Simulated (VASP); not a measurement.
Level of theory: PBE GGA with D4 dispersion, VASP's PBE PAW potentials (set 64) (plane waves; VASP 6.6.1).

Input for VASP

### POSCAR
```
EuO
1
    0.0000000000     2.5700000000     2.5700000000
    2.5700000000     0.0000000000     2.5700000000
    2.5700000000     2.5700000000     0.0000000000
Eu O
1 1
Direct
  0.0000000000   0.0000000000   0.0000000000
  0.5000000000   0.5000000000   0.5000000000
```

### KPOINTS
```
Automatic mesh
0
Gamma
8 8 8
0 0 0
```

**INCAR**
```
LREAL = .FALSE.
ENCUT = 520   # plane-wave cut-off (eV)
SIGMA = 0.05
ALGO = Normal   # blocked Davidson
ISMEAR = 0   # Gaussian
ISIF = 3   # ions, shape and volume
NSW = 60   # most ionic steps
LMAXMIX = 6   # l cut-off of mixed one-centre charges
EDIFF = 1E-6
GGA = PE   # PBE
LASPH = .TRUE.
LCHARG = .FALSE.
IBRION = 2   # conjugate gradients
LWAVE = .FALSE.
IVDW = 13
PREC = Accurate
SYSTEM = EuO
EDIFFG = -0.01
NELM = 100
```

POTCAR, in this order: Eu_2 O (PBE.64 set). Program: vasp_std.

The 4f electrons are frozen in the core of the lanthanide potential, so 4f levels, which can set the real gap, and their magnetism are missing. Energy and stress use the plane-wave basis of the starting cell.

Problem. Predict the energy per atom (σ→0), dispersion energy, volume per atom, band gap (on the k-mesh).

Solution. 
```
Quantity                          Result
------------------------  --------------
energy per atom (σ→0)     -6.875 eV/atom
dispersion energy              -0.534 eV
band gap (on the k-mesh)         2.65 eV
volume per atom            15.02 Å³/atom
```

### OSZICAR
```
...
DAV:   1    -0.133957415118E+02   -0.23663E+00   -0.35093E+00   877   0.202E+01    0.478E+00
DAV:   2    -0.132480695780E+02    0.14767E+00   -0.94426E-01   930   0.787E+00    0.962E-01
DAV:   3    -0.132246005106E+02    0.23469E-01   -0.92142E-02   968   0.359E+00    0.100E+00
DAV:   4    -0.132163942413E+02    0.82063E-02   -0.18945E-02   964   0.196E+00    0.369E-01
DAV:   5    -0.132163436892E+02    0.50552E-04   -0.70507E-04   832   0.272E-01    0.990E-02
DAV:   6    -0.132163365251E+02    0.71640E-05   -0.50546E-05   987   0.876E-02    0.126E-02
DAV:   7    -0.132163366555E+02   -0.13038E-06   -0.47503E-06   899   0.223E-02
   3 F= -.13750260E+02 E0= -.13750260E+02  d E =-.148596E+00
```

The compound is EuO in the rock salt structure. This run relaxes it. Symmetry was kept, so distortions that lower it aren't found.
